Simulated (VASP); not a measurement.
# NbSiO4 (P4/mmm) in VASP: notebook, part 2 of 2

VASP 6.6.1.

### Step 3. Relaxation of cell and atoms, PBE

This run uses another cell than the first one, of 11.03 Å³/atom, 0.976 times its volume.

INCAR reads:

```
PREC = Normal ; ENCUT = 520
EDIFF = 1E-4 ; ISMEAR = 0
SIGMA = 0.15 ; LREAL = F
LASPH = T ; NELM = 60
ALGO = Fast ; ISIF = 3
LWAVE = F ; LCHARG = F
GGA = PE ; IBRION = 2
NSW = 24 ; EDIFFG = -0.08
KPAR = 2
```

KPOINTS reads:

```
regular mesh
0
Gamma
  4 4 3
```

POSCAR reads:

```
NbSiO4
1.0
    3.8436439200      0.0000000000      0.0000000000
    0.0000000000      3.8436439200      0.0000000000
    0.0000000000      0.0000000000      4.4814449700
Nb Si O
1 1 4
Direct
    0.0000000000      0.0000000000      0.0000000000
    0.5000000000      0.5000000000      0.0000000000
    0.5000000000      0.5000000000      0.3745022300
    0.5000000000      0.5000000000      0.6254977700
    0.0000000000      0.5000000000      0.0000000000
    0.5000000000      0.0000000000      0.0000000000
```

Potentials or basis: VASP PAW PBE potentials, release 64 (Nb_sv, Si, O).

Launch:

```bash
cat potpaw_PBE.64/Nb_sv/POTCAR potpaw_PBE.64/Si/POTCAR potpaw_PBE.64/O/POTCAR > POTCAR
mpirun -np 2 vasp_std > vasp.out
```

OUTCAR:

```text
PREC = Normal
   ENCUT = 520
   EDIFF = 1E-4
   ISMEAR = 0
   LREAL = F
   LASPH = T
   NELM = 60
   ISIF = 3
   GGA = PE
   IBRION = 2
   NSW = 24
   EDIFFG = -0.08

 ion  position               nearest neighbor table
   1  0.000  0.000  0.000-   5 1.92   6 1.92   5 1.92   6 1.92   2 2.72   2 2.72   2 2.72   2 2.72

   2  0.500  0.500  0.000-   3 1.68   4 1.68   5 1.92   6 1.92   6 1.92   5 1.92   1 2.72   1 2.72
                             1 2.72   1 2.72
   3  0.500  0.500  0.375-   4 1.12   2 1.68
   4  0.500  0.500  0.625-   3 1.12   2 1.68
   5  0.000  0.500  0.000-   1 1.92   2 1.92   1 1.92   2 1.92
   6  0.500  0.000  0.000-   1 1.92   2 1.92   2 1.92   1 1.92

  LATTYP: Found a simple tetragonal cell.
 ALAT       =     3.8436439200
 C/A-ratio  =     1.1659365600

  Lattice vectors:

 A1 = (   3.8436439200,   0.0000000000,   0.0000000000)
 A2 = (   0.0000000000,   3.8436439200,   0.0000000000)
 A3 = (   0.0000000000,   0.0000000000,   4.4814449700)

Analysis of symmetry for initial positions (statically):
=====================================================================
 Subroutine PRICEL returns:
 Original cell was already a primitive cell.

 Routine SETGRP: Setting up the symmetry group for a
 simple tetragonal supercell.

 Subroutine GETGRP returns: Found 16 space group operations
 (whereof 16 operations were pure point group operations)
 out of a pool of 16 trial point group operations.

The static configuration has the point symmetry D_4h.

Analysis of symmetry for dynamics (positions and initial velocities):
=====================================================================
 Subroutine PRICEL returns:
 Original cell was already a primitive cell.

 Routine SETGRP: Setting up the symmetry group for a
 simple tetragonal supercell.

 Subroutine GETGRP returns: Found 16 space group operations
 (whereof 16 operations were pure point group operations)
 out of a pool of 16 trial point group operations.

The dynamic configuration has the point symmetry D_4h.

 Subroutine INISYM returns: Found 16 space group operations
 (whereof 16 operations are pure point group operations),
 and found     1 'primitive' translations

----------------------------------------------------------------------------------------

                                     Primitive cell

  volume of cell :      66.2071

  direct lattice vectors                    reciprocal lattice vectors
     3.843643920  0.000000000  0.000000000     0.260169782  0.000000000  0.000000000
     0.000000000  3.843643920  0.000000000     0.000000000  0.260169782  0.000000000
     0.000000000  0.000000000  4.481444970     0.000000000  0.000000000  0.223142314

  length of vectors
     3.843643920  3.843643920  4.481444970     0.260169782  0.260169782  0.223142314

  position of ions in fractional coordinates (direct lattice)
     0.000000000  0.000000000  0.000000000
     0.500000000  0.500000000  0.000000000
     0.500000000  0.500000000  0.374502230
     0.500000000  0.500000000  0.625497770
     0.000000000  0.500000000  0.000000000
     0.500000000  0.000000000  0.000000000

[... 75 lines left out ...]
   POTIM  = 0.5000    time-step for ionic-motion
   TEBEG  =    0.0;   TEEND  =   0.0 temperature during run
   PSTRESS=    0.0 pullay stress
   NELECT =      41.0000    total number of electrons
   NUPDOWN=      -1.0000    fix difference up-down
   EMIN   =  10.00;   EMAX   =-10.00  energy-range for DOS
   EFERMI =   0.00;   METHOD = LEGACY
   ISMEAR =     0;   SIGMA  =   0.15  broadening in eV -4-tet -1-fermi 0-gaus
   EFERMI_NEDOS =   21; number of points for ismear=-14 and -15
   IALGO  =     68    algorithm
   IMIX   =      4    mixing-type and parameters
     AMIX     =   0.40;   BMIX     =  1.00
     AMIX_MAG =   1.60;   BMIX_MAG =  1.00
  volume/ion in A,a.u.               =      11.03        74.46
  Fermi-wavevector in a.u.,A,eV,Ry     =   1.395408  2.636939 26.492782  1.947165
  Thomas-Fermi vector in A             =   2.518863
   LORBIT       =      0    0 simple, 1 ext, 2 COOP (PROOUT), +10 PAW based schemes
   GGA     = PE    functional components
   LHFCALC =     F    Hartree Fock is set to
   AEXX    =    0.0000 exact exchange contribution
   IVDW    =     0    specifies the selected vdW correction
   LEPSILON=     F    determine dielectric tensor
   LRPA    =     F    only Hartree local field effects (RPA)
 conjugate gradient relaxation of ions
 non-spin polarized calculation
 RMM-DIIS sequential band-by-band and
 Gauss-broadening in eV      SIGMA  =   0.15
  energy-cutoff  :      520.00
  volume of cell :       66.21
 maximum number of plane-waves:      1804
   NGX = 15   NGY = 15   NGZ = 17

--------------------------------------- Ionic step        1  -------------------------------------------

 number of electron      40.9999976 magnetization

 Free energy of the ion-electron system (eV)
  ---------------------------------------------------
  ext. energy  EPLUGINS =         0.00000000
  ---------------------------------------------------
  free energy    TOTEN  =       -35.49532703 eV

  energy without entropy =      -35.46273479  energy(sigma->0) =      -35.47903091

------------------------ aborting loop because EDIFF is reached ----------------------------------------

  FORCE on cell =-STRESS in cart. coord.  units (eV):
  Direction    XX          YY          ZZ          XY          YZ          ZX
  --------------------------------------------------------------------------------------
  -------------------------------------------------------------------------------------
  Total       19.2187400     19.2187400     22.5716268      0.0000000     -0.0000000     -0.0000000
  in kB      465.0837124    465.0837124    546.2218641      0.0000000     -0.0000000     -0.0000000
  external PRESSURE =     492.1297630 kB  Pullay stress =       0.0000000 kB
[... 27 lines left out ...]
--------------------------------------- Ionic step        2  -------------------------------------------

 number of electron      40.9999786 magnetization

------------------------ aborting loop EDIFF was not reached (unconverged)  ----------------------------

  FORCE on cell =-STRESS in cart. coord.  units (eV):
  Direction    XX          YY          ZZ          XY          YZ          ZX
  --------------------------------------------------------------------------------------
  -------------------------------------------------------------------------------------
  Total       -8.1107979     -8.1107979    594.2062555      0.0000000     -0.0000000     -0.0000000
  in kB     -124.6329728   -124.6329728   9130.7529784      0.0000000     -0.0000000     -0.0000000
  external PRESSURE =    2960.4956776 kB  Pullay stress =       0.0000000 kB
[... 27 lines left out ...]
--------------------------------------- Ionic step        3  -------------------------------------------

 number of electron      40.9999920 magnetization

------------------------ aborting loop EDIFF was not reached (unconverged)  ----------------------------

  FORCE on cell =-STRESS in cart. coord.  units (eV):
  Direction    XX          YY          ZZ          XY          YZ          ZX
  --------------------------------------------------------------------------------------
  -------------------------------------------------------------------------------------
  Total       19.4437037     19.4437037     30.1775145      0.0000000      0.0000000     -0.0000000
  in kB      454.8219040    454.8219040    705.9043286      0.0000000      0.0000000     -0.0000000
  external PRESSURE =     538.5160455 kB  Pullay stress =       0.0000000 kB
[... 1017 lines left out ...]
     23       0.9215      0.00000
     24       1.2477      0.00000

[... ionic steps 4 to 14 ...]

--------------------------------------- Ionic step       15  -------------------------------------------

 number of electron      41.0000110 magnetization

------------------------ aborting loop because EDIFF is reached ----------------------------------------
[... 75 lines left out ...]
--------------------------------------- Ionic step       17  -------------------------------------------

 number of electron      41.0000112 magnetization

 Free energy of the ion-electron system (eV)
  ---------------------------------------------------
  ext. energy  EPLUGINS =         0.00000000
  ---------------------------------------------------
  free energy    TOTEN  =       -41.79972578 eV

  energy without entropy =      -41.75639001  energy(sigma->0) =      -41.77805789

 E-fermi :   2.5849     XC(G=0):  -8.8709

 val. band max:        2.5625846494   @ k =   0.0000   0.0000   0.3333
 cond. band min:       2.6120683115   @ k =   0.2500   0.0000   0.3333
 fundamental gap:      0.0494836620
 Fermi energy:         2.5849362741
[... 355 lines left out ...]
  FREE ENERGIE OF THE ION-ELECTRON SYSTEM (eV)
  ---------------------------------------------------
  free  energy   TOTEN  =       -41.7997257751 eV

  energy  without entropy=      -41.7563900136  energy(sigma->0) =      -41.77805789

 reached required accuracy - stopping structural energy minimisation
```

Run time: 3.4 min. Hardware: 2 MPI ranks of Intel Xeon Platinum 8259CL at 2.50GHz (Skylake/Cascade Lake), shared host; peak memory 0.16 GiB.

Results:

| Item | Value |
| --- | --- |
| Free energy | -41.7997 eV |
| Relaxed volume | 15.38 Å³/atom |
| Relaxed cell | a = 4.072 Å, b = 4.072 Å, c = 5.565 Å, α = 90.00°, β = 90.00°, γ = 90.00° |
| Space group after relaxing (to 0.05 Å) | P4/mmm (No. 123) |
| Energy gained by relaxing | 1050.7 meV/atom |
| Ionic steps | 17 |
| Pressure after relaxing | -0.5 GPa |
| Largest force after relaxing | 0.009 eV/Å |
| Band gap on the k mesh | none (metal or under the smearing width) |

Forces on the atoms (eV/Å):
```
Nb   0.000  0.000  0.000
Si   0.000  0.000  0.000
O    0.000  0.000 -0.009
O    0.000  0.000  0.009
O    0.000  0.000  0.000
O    0.000  0.000  0.000
```

Step by step:
| step | energy change (eV) | largest force (eV/Å) | pressure (GPa) | volume (Å³) |
| --- | --- | --- | --- | --- |
| 1 | 0.0000 | 21.8466 | 49.21 | 66.21 |
| 2 | 166.7417 | 405.6449 | 296.05 | 104.27 |
| 3 | 0.7609 | 2.4376 | 53.85 | 68.49 |
| 4 | -1.3745 | 1.5540 | 54.88 | 68.75 |
| 5 | 24.6587 | 92.3827 | 127.15 | 85.28 |
| 6 | -2.0527 | 8.1129 | 57.27 | 69.55 |
| 7 | -1.4910 | 4.3831 | -34.44 | 129.87 |
| 8 | -5.8984 | 0.0527 | -6.23 | 95.80 |
| 9 | -5.9134 | 0.2998 | -4.08 | 94.23 |
| 10 | -6.1854 | 2.0763 | -1.96 | 91.01 |
| 11 | -6.2250 | 1.5652 | -2.93 | 91.89 |
| 12 | -6.2393 | 0.8300 | 6.61 | 88.63 |
| 13 | -6.2836 | 0.3477 | 2.11 | 90.11 |
| 14 | -6.3009 | 0.0057 | 0.99 | 91.33 |
| 15 | -6.3026 | 0.1905 | 0.47 | 91.98 |
| 16 | -6.2993 | 0.3828 | -1.38 | 92.77 |
| 17 | -6.3044 | 0.0091 | -0.50 | 92.27 |

Final structure:
```xyz
6
Lattice="4.0720 0.0000 0.0000 0.0000 4.0720 0.0000 0.0000 0.0000 5.5647" Properties=species:S:1:pos:R:3 pbc="T T T"
Nb    0.0000    0.0000    0.0000
Si    2.0360    2.0360    0.0000
O     2.0360    2.0360    1.5779
O     2.0360    2.0360    3.9868
O     0.0000    2.0360    0.0000
O     2.0360    0.0000    0.0000
```

Caveat: the k mesh is coarse (spacing up to 0.47 Å⁻¹), so the values aren't converged; the standard files for N, O and F lose accuracy on very short bonds; the volume moved by over 15 % at a fixed basis, so the end points are rough; an odd number of electrons without spin polarisation forces a metal; a magnetic or distorted state may lie lower; the relaxation stopped at a loose force limit of 0.08 eV/Å, so its end isn't a converged minimum.
